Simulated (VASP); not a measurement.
Output of a VASP run:

### OSZICAR
```
       N       E                     dE             d eps       ncg     rms          rms(c)
DAV:   1     0.702552224170E+02    0.70255E+02   -0.70685E+03   480   0.116E+03
DAV:   2    -0.390089895830E+01   -0.74156E+02   -0.69578E+02   564   0.206E+02
DAV:   3    -0.820094249512E+01   -0.43000E+01   -0.42762E+01   692   0.447E+01
DAV:   4    -0.839676987732E+01   -0.19583E+00   -0.19557E+00   748   0.899E+00
DAV:   5    -0.839940843068E+01   -0.26386E-02   -0.26384E-02   648   0.107E+00    0.173E+01
DAV:   6    -0.830978349827E+01    0.89625E-01   -0.16778E-01   580   0.255E+00    0.103E+01
DAV:   7    -0.831373776074E+01   -0.39543E-02   -0.19252E-01   652   0.315E+00    0.827E-01
DAV:   8    -0.831390752576E+01   -0.16977E-03   -0.22638E-02   588   0.795E-01    0.262E-01
DAV:   9    -0.831429199846E+01   -0.38447E-03   -0.85711E-04   616   0.236E-01    0.854E-02
DAV:  10    -0.831451537549E+01   -0.22338E-03   -0.18522E-04   580   0.928E-02    0.247E-02
DAV:  11    -0.831455290769E+01   -0.37532E-04   -0.50799E-05   592   0.482E-02    0.191E-02
DAV:  12    -0.831455416974E+01   -0.12621E-05   -0.28526E-06   672   0.999E-03    0.296E-03
DAV:  13    -0.831455425824E+01   -0.88497E-07   -0.21974E-07   600   0.333E-03
   1 F= -.83145543E+01 E0= -.83145543E+01  d E =-.194555E-23
```

**OUTCAR**
```
------------------------ aborting loop because EDIFF is reached ----------------------------------------
  FORCE on cell =-STRESS in cart. coord.  units (eV):
  Direction    XX          YY          ZZ          XY          YZ          ZX
  --------------------------------------------------------------------------------------
  Total        0.4899177      0.4899177      0.4899177      0.0000000      0.0000000      0.0000000
  in kB       11.0186851     11.0186851     11.0186851      0.0000000      0.0000000      0.0000000
  external PRESSURE =      11.0186851 kB  Pullay stress =       0.0000000 kB
  volume of cell :       71.24
      direct lattice vectors                 reciprocal lattice vectors
     0.000000000  3.290217853  3.290217853    -0.151965621  0.151965621  0.151965621
     3.290217853  0.000000000  3.290217853     0.151965621 -0.151965621  0.151965621
     3.290217853  3.290217853  0.000000000     0.151965621  0.151965621 -0.151965621
 POSITION                                       TOTAL-FORCE (eV/Angst)
 -----------------------------------------------------------------------------------
      0.00000      0.00000      0.00000         0.000000     -0.000000     -0.000000
      3.29022      3.29022      3.29022        -0.000000      0.000000      0.000000
 -----------------------------------------------------------------------------------
    total drift:                                0.000000      0.000000      0.000000
  FREE ENERGIE OF THE ION-ELECTRON SYSTEM (eV)
  ---------------------------------------------------
  free  energy   TOTEN  =        -8.3145542582 eV

  energy  without entropy=       -8.3145542582  energy(sigma->0) =       -8.31455426
```
(Selected blocks of OUTCAR.)

**POSCAR**
```
SrTe
1
    0.0000000000     3.2902178526     3.2902178526
    3.2902178526     0.0000000000     3.2902178526
    3.2902178526     3.2902178526     0.0000000000
Sr Te
1 1
Direct
  1.0000000000   1.0000000000   1.0000000000
  0.5000000000   0.5000000000   0.5000000000
```

Task: Write an INCAR and KPOINTS that could have produced this output.

Result: Several could match; the one computed here: the input of the run itself, AM05 GGA, plane waves, VASP's PBE PAW potentials (set 64).

INCAR:
```
# general
SYSTEM   =  SrTe
PREC     =  Accurate
ENCUT    =  520
LREAL    =  .FALSE.
LASPH    =  .TRUE.

# electronic loop
EDIFF    =  1E-7
NELM     =  100
ALGO     =  Normal
LMAXMIX  =  4

# smearing
ISMEAR   =  0
SIGMA    =  0.05

# functional
GGA      =  AM

# ions
ISIF     =  2

# output
LWAVE    =  .FALSE.
LCHARG   =  .FALSE.
```

### KPOINTS
```
Automatic mesh
0
Gamma
7 7 7
0 0 0
```

POTCAR, in this order: Sr_sv Te (PBE.64 set). Program: vasp_std.

The compound is SrTe in the rock salt structure. This cell is one point of a volume scan, at 0.97 of the reference volume.
